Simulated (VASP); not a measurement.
Cost and result of VASP (PAW) for the lattice constant a of RuO2 (rutile). Static lattice. The cost counts the five points of the equation of state, with the same mesh and cut-off at every level. With PBE it took about 10 core-minutes. The timings are rough (shared machines, no repeats); factors under 2 mean little.

```tsv
level	k-mesh	cut-off (eV)	lattice constant a (Å)	cost over PBE
PBE	7×7×10	520	4.524	reference
PBEsol	7×7×10	520	4.467	within a factor of 2
r2SCAN	7×7×10	520	[?]	[?]
```

Problem. Some entries are withheld; supply them.

Solution. 
- r2SCAN, lattice constant a (Å): 4.485
- r2SCAN, cost over PBE: about 4 times

Left out are levels that failed, ran on another kind of processor or have no fit band path; at most nine are shown.

The compound is RuO2 in the rutile structure.
